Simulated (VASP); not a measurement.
# KWO2 (C2/c) in VASP: single point with r2SCAN

Aim: the single point of KWO2 with r2SCAN.

Program: VASP 6.6.1. These are calculated values, not measurements. Logs are shortened: lines on timing, memory, paths and dates and some standing lists are left out, and cuts for length are marked.

### Step 1. Starting point

Symmetry: C2/c, No. 15, monoclinic system. Conventional cell: a = 7.375 Å, b = 7.443 Å, c = 5.628 Å, α = 90.00°, β = 124.90°, γ = 90.00°. O (site symmetry 1) is surrounded by 2 W at 1.90 to 2.17 Å. W (site symmetry 2) is surrounded by 4 O at 1.90 to 2.17 Å. K (site symmetry 2) has 6 O at 2.59 to 2.72 Å as nearest neighbours.

The cell was built by a generator and needn't be a form met in nature.

### Step 2. Single point, r2SCAN

File POSCAR:

```
KWO2
1.0
    3.6873691800      3.7212934400      0.0000000000
    3.6873691800     -3.7212934400      0.0000000000
    3.2198370100      0.0000000000     -4.6155248800
O W K
4 2 2
Direct
    0.5373362939      0.9101727166      0.7001711043
    0.0898272834      0.4626637061      0.7998288957
    0.4626637061      0.0898272834      0.2998288957
    0.9101727166      0.5373362939      0.2001711043
    0.1571230988      0.8428769012      0.7500000000
    0.8428769012      0.1571230988      0.2500000000
    0.6183546872      0.3816453128      0.7500000000
    0.3816453128      0.6183546872      0.2500000000
```

File INCAR.step1:

```
ALGO     = Normal         # electronic algorithm
EDIFF    = 1E-4           # SCF threshold, eV
ENCUT    = 520            # plane-wave cutoff, eV
GGA      = PE             # functional
ISMEAR   = 0              # smearing method
LASPH    = True           # aspherical terms in the spheres
LCHARG   = False          # write CHGCAR
LREAL    = False          # projectors in reciprocal space
LWAVE    = True           # write WAVECAR
NBANDS   = 45             # bands
NELM     = 100            # most SCF steps
PREC     = Accurate       # precision mode
SIGMA    = 0.1249         # smearing width, eV
```

File INCAR.step2:

```
ALGO     = Normal         # electronic algorithm
EDIFF    = 1E-7           # SCF threshold, eV
ENCUT    = 520            # plane-wave cutoff, eV
ISIF     = 2              # what is computed and relaxed
ISMEAR   = 0              # smearing method
ISTART   = 1            
LASPH    = True           # aspherical terms in the spheres
LCHARG   = False          # write CHGCAR
LMIXTAU  = True         
LREAL    = False          # projectors in reciprocal space
LWAVE    = False          # write WAVECAR
METAGGA  = R2SCAN         # meta-GGA
NBANDS   = 45             # bands
NELM     = 100            # most SCF steps
PREC     = Accurate       # precision mode
SIGMA    = 0.1249         # smearing width, eV
```

File KPOINTS:

```
k-points
0
Gamma
  4 4 4
```

Potentials or basis: VASP PAW PBE potentials, release 64 (O, W_sv, K_sv).

Launch:

```
$ cat potpaw_PBE.64/O/POTCAR potpaw_PBE.64/W_sv/POTCAR potpaw_PBE.64/K_sv/POTCAR > POTCAR
$ cp INCAR.step1 INCAR
$ mpirun -np 1 vasp_std > vasp.out
$ cp INCAR.step2 INCAR
$ mpirun -np 1 vasp_std > vasp.out
```

OUTCAR:

```text
EDIFF = 1E-7
   ENCUT = 520
   ISIF = 2
   ISMEAR = 0
   ISTART = 1
   LASPH = True
   LREAL = False
   METAGGA = R2SCAN
   NELM = 100
   PREC = Accurate

 ion  position               nearest neighbor table
   1  0.537  0.910  0.700-   5 1.90   6 2.17   8 2.59   7 2.64   7 2.72
   2  0.090  0.463  0.800-   5 1.90   6 2.17   8 2.59   7 2.64   7 2.72
   3  0.463  0.090  0.300-   6 1.90   5 2.17   7 2.59   8 2.64   8 2.72
   4  0.910  0.537  0.200-   6 1.90   5 2.17   7 2.59   8 2.64   8 2.72
   5  0.157  0.843  0.750-   1 1.90   2 1.90   3 2.17   4 2.17   8 3.27   8 3.27   6 3.40   6 3.40
                             7 3.43
   6  0.843  0.157  0.250-   3 1.90   4 1.90   1 2.17   2 2.17   7 3.27   7 3.27   5 3.40   5 3.40
                             8 3.43
   7  0.618  0.382  0.750-   3 2.59   4 2.59   2 2.64   1 2.64   1 2.72   2 2.72   6 3.27   6 3.27
                             8 3.32   8 3.32   5 3.43   8 3.67   8 3.67
   8  0.382  0.618  0.250-   2 2.59   1 2.59   4 2.64   3 2.64   4 2.72   3 2.72   5 3.27   5 3.27
                             7 3.32   7 3.32   6 3.43   7 3.67   7 3.67

  LATTYP: Found a base centered monoclinic cell.
 ALAT       =     7.3747383600
 B/A-ratio  =     1.0092001257
 C/A-ratio  =     0.7630979666
 COS(beta)  =    -0.5721461430

  Lattice vectors:

 A1 = (  -3.6873691800,  -3.7212934400,   0.0000000000)
 A2 = (  -3.6873691800,   3.7212934400,   0.0000000000)
 A3 = (   3.2198370100,   0.0000000000,  -4.6155248800)

Analysis of symmetry for initial positions (statically):
=====================================================================
 Subroutine PRICEL returns:
 Original cell was already a primitive cell.

 Routine SETGRP: Setting up the symmetry group for a
 base centered monoclinic supercell.

 Subroutine GETGRP returns: Found  4 space group operations
 (whereof  2 operations were pure point group operations)
 out of a pool of  4 trial point group operations.

The static configuration has the point symmetry S_2 .
 The point group associated with its full space group is C_2h.

Analysis of symmetry for dynamics (positions and initial velocities):
=====================================================================
 Subroutine PRICEL returns:
 Original cell was already a primitive cell.

 Routine SETGRP: Setting up the symmetry group for a
 base centered monoclinic supercell.

 Subroutine GETGRP returns: Found  4 space group operations
 (whereof  2 operations were pure point group operations)
 out of a pool of  4 trial point group operations.

[... 118 lines left out ...]
   ISIF   =      2    stress and relaxation
   ISYM   =      2    0-nonsym 1-usesym 2-fastsym
   POTIM  = 0.5000    time-step for ionic-motion
   TEBEG  =    0.0;   TEEND  =   0.0 temperature during run
   PSTRESS=    0.0 pullay stress
   NELECT =      70.0000    total number of electrons
   NUPDOWN=      -1.0000    fix difference up-down
   EMIN   =  10.00;   EMAX   =-10.00  energy-range for DOS
   EFERMI =   0.00;   METHOD = LEGACY
   ISMEAR =     0;   SIGMA  =   0.12  broadening in eV -4-tet -1-fermi 0-gaus
   EFERMI_NEDOS =   21; number of points for ismear=-14 and -15
   IALGO  =     38    algorithm
   IMIX   =      4    mixing-type and parameters
     AMIX     =   0.40;   BMIX     =  1.00
     AMIX_MAG =   1.60;   BMIX_MAG =  1.00
  volume/ion in A,a.u.               =      15.83       106.85
  Fermi-wavevector in a.u.,A,eV,Ry     =   1.343446  2.538745 24.556446  1.804848
  Thomas-Fermi vector in A             =   2.471520
   LORBIT       =      0    0 simple, 1 ext, 2 COOP (PROOUT), +10 PAW based schemes
   METAGGA = R2SCAN    functional components
   LHFCALC =     F    Hartree Fock is set to
   AEXX    =    0.0000 exact exchange contribution
   IVDW    =     0    specifies the selected vdW correction
   LEPSILON=     F    determine dielectric tensor
   LRPA    =     F    only Hartree local field effects (RPA)
 non-spin polarized calculation
 Gauss-broadening in eV      SIGMA  =   0.12
  energy-cutoff  :      520.00
  volume of cell :      126.67
 maximum number of plane-waves:      3424
 NGX is ok and might be reduce to    40
   NGX = 19   NGY = 19   NGZ = 21

 number of electron      70.0000012 magnetization

 Free energy of the ion-electron system (eV)
  ---------------------------------------------------
  ext. energy  EPLUGINS =         0.00000000
  ---------------------------------------------------
  free energy    TOTEN  =      -147.11797486 eV

  energy without entropy =     -147.08863401  energy(sigma->0) =     -147.10330443

 E-fermi :   4.8005     XC(G=0): -10.9105

 val. band max:        4.7582762171   @ k =  -0.2500  -0.2500   0.2500
 cond. band min:       4.8091470429   @ k =   0.5000   0.2500   0.0000
 fundamental gap:      0.0508708257
 Fermi energy:         4.8005206735

 k-point     1 :       0.0000    0.0000    0.0000
  band No.  band energies     occupation
      1     -72.7708      2.00000
      2     -72.7652      2.00000
      3     -36.6680      2.00000
      4     -36.5279      2.00000
      5     -36.3211      2.00000
      6     -36.2824      2.00000
[... 1141 lines left out ...]
     44       8.6036      0.00000
     45      10.7286      0.00000

------------------------ aborting loop because EDIFF is reached ----------------------------------------

  FORCE on cell =-STRESS in cart. coord.  units (eV):
  Direction    XX          YY          ZZ          XY          YZ          ZX
  --------------------------------------------------------------------------------------
  -------------------------------------------------------------------------------------
  Total        0.6805721     -1.5547414     -6.4533898      0.0000000      0.0000000     -4.7496783
  in kB        8.6084130    -19.6655963    -81.6275667      0.0000000      0.0000000    -60.0776789
  external PRESSURE =     -30.8949166 kB  Pullay stress =       0.0000000 kB

 VOLUME and BASIS-vectors are now :
 -----------------------------------------------------------------------------
  energy-cutoff  :      520.00
  volume of cell :      126.67
      direct lattice vectors                 reciprocal lattice vectors
     3.687369180  3.721293440  0.000000000     0.135598031  0.134361885  0.094594563
     3.687369180 -3.721293440  0.000000000     0.135598031 -0.134361885  0.094594563
     3.219837010  0.000000000 -4.615524880     0.000000000  0.000000000 -0.216660082

 POSITION                                       TOTAL-FORCE (eV/Angst)
 -----------------------------------------------------------------------------------
      7.59194     -1.38743     -3.23166         0.191387      0.144673      0.007191
      4.61256     -1.38743     -3.69163        -0.191387      0.144673     -0.007191
      3.00264      1.38743     -1.38387        -0.191387     -0.144673     -0.007191
      5.98202      1.38743     -0.92389         0.191387     -0.144673      0.007191
      6.10225     -2.55189     -3.46164        -0.000000     -0.388184     -0.000000
      4.49233      2.55189     -1.15388        -0.000000      0.388184     -0.000000
      6.10225      0.88087     -3.46164        -0.000000     -0.007117     -0.000000
      4.49233     -0.88087     -1.15388        -0.000000      0.007117     -0.000000
 -----------------------------------------------------------------------------------
    total drift:                                0.000000      0.000000     -0.000000

  FREE ENERGIE OF THE ION-ELECTRON SYSTEM (eV)
  ---------------------------------------------------
  free  energy   TOTEN  =      -147.1179748567 eV

  energy  without entropy=     -147.0886340075  energy(sigma->0) =     -147.10330443
```

OSZICAR.step1:

```text
N       E                     dE             d eps       ncg     rms          rms(c)
DAV:   1     0.766896504048E+03    0.76690E+03   -0.39141E+04  2296   0.160E+03
DAV:   2    -0.184641637167E+01   -0.76874E+03   -0.74383E+03  2463   0.488E+02
DAV:   3    -0.653818196355E+02   -0.63535E+02   -0.62591E+02  3019   0.133E+02
DAV:   4    -0.670138898276E+02   -0.16321E+01   -0.16223E+01  2840   0.206E+01
DAV:   5    -0.670908439994E+02   -0.76954E-01   -0.76899E-01  3385   0.356E+00    0.393E+01
DAV:   6    -0.565959281459E+02    0.10495E+02   -0.65464E+01  2687   0.407E+01    0.139E+01
DAV:   7    -0.555926360018E+02    0.10033E+01   -0.95087E+00  2473   0.153E+01    0.118E+01
DAV:   8    -0.554869309499E+02    0.10571E+00   -0.13550E+00  2544   0.702E+00    0.332E+00
DAV:   9    -0.554314272169E+02    0.55504E-01   -0.17479E-01  2782   0.238E+00    0.830E-01
DAV:  10    -0.554289140656E+02    0.25132E-02   -0.28207E-02  2744   0.923E-01    0.272E-01
DAV:  11    -0.554294301782E+02   -0.51611E-03   -0.39221E-03  2553   0.343E-01    0.165E-01
DAV:  12    -0.554293942894E+02    0.35889E-04   -0.87989E-04  2408   0.183E-01
   1 F= -.55429394E+02 E0= -.55413727E+02  d E =-.313343E-01
```

Run time: 9.1 min. Hardware: 1 thread of Intel Xeon Platinum 8488C (Sapphire Rapids), shared host; peak memory 0.34 GiB.

What came out:

| Item | Value |
| --- | --- |
| Free energy | -147.1180 eV |
| Pressure | -3.1 GPa |
| Largest force | 0.388 eV/Å |
| Band gap on the k mesh | none (metal or under the smearing width) |

Forces on the atoms (eV/Å):
```
O    0.191  0.145  0.007
O   -0.191  0.145 -0.007
O   -0.191 -0.145 -0.007
O    0.191 -0.145  0.007
W    0.000 -0.388  0.000
W    0.000  0.388  0.000
K    0.000 -0.007  0.000
K    0.000  0.007  0.000
```

Caveat: the PAW data sets were made with another functional, which shifts forces and pressure a little. The run has no spin-orbit coupling, so splittings on W are missing.
